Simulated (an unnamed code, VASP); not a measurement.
**One calculation of Sc3MoS2 (an interface model), two programs**

The input INCAR:

```
ALGO     = Normal         # electronic algorithm
DIPOL    = 0.5 0.5 0.519
EDIFF    = 1E-6           # SCF threshold, eV
EDIFFG   = -0.08          # ionic threshold
ENCUT    = 520            # plane-wave cutoff, eV
GGA      = PS             # functional
IBRION   = 2              # ionic algorithm
IDIPOL   = 3            
ISIF     = 2              # what is computed and relaxed
ISMEAR   = 1              # smearing method
IVDW     = 13             # dispersion correction
LASPH    = True           # aspherical terms in the spheres
LCHARG   = False          # write CHGCAR
LDIPOL   = True         
LREAL    = False          # projectors in reciprocal space
LWAVE    = False          # write WAVECAR
NELM     = 100            # most SCF steps
NSW      = 80             # ionic steps
PREC     = Accurate       # precision mode
SIGMA    = 0.1            # smearing width, eV
```

File KPOINTS:

```
k-points
0
Gamma
  8 8 1
```

File POSCAR:

```
Sc3MoS2
1.0
    3.1251716968      0.0000000000      0.0000000000
   -1.5625858484      2.7064780510      0.0000000000
    0.0000000000      0.0000000000     25.0826816454
Sc S Mo
3 2 1
Selective dynamics
Direct
    0.3333330000      0.6666670000      0.2790770181  F F F
    0.6666670000      0.3333330000      0.3799968822  T T T
    0.3333330000      0.6666670000      0.4809167463  T T T
    0.6666660000      0.3333340000      0.5965343681  T T T
    0.6666660000      0.3333340000      0.7209229819  T T T
    0.3333330000      0.6666670000      0.6587286750  T T T
```

Input for the unnamed code:

```yaml
crystal:
  lattice:
    - [3.1251716968, 0.0, 0.0]
    - [-1.5625858484, 2.706478051, 0.0]
    - [0.0, 0.0, 25.0826816454]
  atoms:
    - { symbol: Sc, position: [0.333333, 0.666667, 0.2790770181] }
    - { symbol: Sc, position: [0.666667, 0.333333, 0.3799968822] }
    - { symbol: Sc, position: [0.333333, 0.666667, 0.4809167463] }
    - { symbol: S, position: [0.666666, 0.333334, 0.5965343681] }
    - { symbol: Mo, position: [0.333333, 0.666667, 0.658728675] }
    - { symbol: S, position: [0.666666, 0.333334, 0.7209229819] }
basis:
  ecutwfc: 420
kpoints:
  mp_grid: { grid: [8, 8, 1] }
hamiltonian:
  xc: pbesol
  dispersion: d4
  pseudopotentials: { kind: paw, paw: { folder: soft_1 } }
scf:
  occupations: { method: methfessel_paxton, width: 0.1 }
  n_extra_bands: 8
  max_iter: 160
output:
  forces: true
  eigenvalues: true
relax:
  adjacent_minimum: "off"
  f_tol: 0.08
  max_steps: 60
  constraints: [{ sites: [0] }]
efield:
  axis: 3
  dipole_correction: true
```

The cell was built by a generator and needn't be a form met in nature.

Alike in both runs: task relaxation of the atoms; functional PBEsol; dispersion D4; k mesh 8 × 8 × 1; occupations methfessel-paxton of order 1, width 0.1 eV; no spin polarisation.

|  | VASP | unnamed code |
| --- | --- | --- |
| version | VASP 6.6.1 | unnamed code |
| potentials or method | VASP PAW PBE potentials, release 64 (Sc_sv, S, Mo_sv) | scalar-relativistic, plane waves, PAW |
| plane-wave cutoff (eV) | 520 | 420 |
| valence electrons in the cell | 59 | 59 |

VASP gave:

- gap on the k mesh at the Fermi level, each at its own relaxed structure (eV): none
- energy change over the relaxation (meV/atom): -140

Task: What did the unnamed code give for the same quantities?

Result: gap on the k mesh at the Fermi level, each at its own relaxed structure (eV): none; energy change over the relaxation (meV/atom): -144.

A gap of «none» marks a metal or a gap that the smearing closes. The unnamed code warned: «pseudo_functional_mismatch».

Time and hardware:

- unnamed code: 18 s of wall time on 4 threads of an Arm Neoverse V1, started by `dft run input.yaml --threads 4 --pin off --max-ram 10240MiB --backend cpu --events-out ev --progress --plain --runs-dir out`.

Each run was timed once on a shared host, so it is rough. The unnamed code's time covers its whole relaxation, of 7 steps. The unnamed code was a development build.
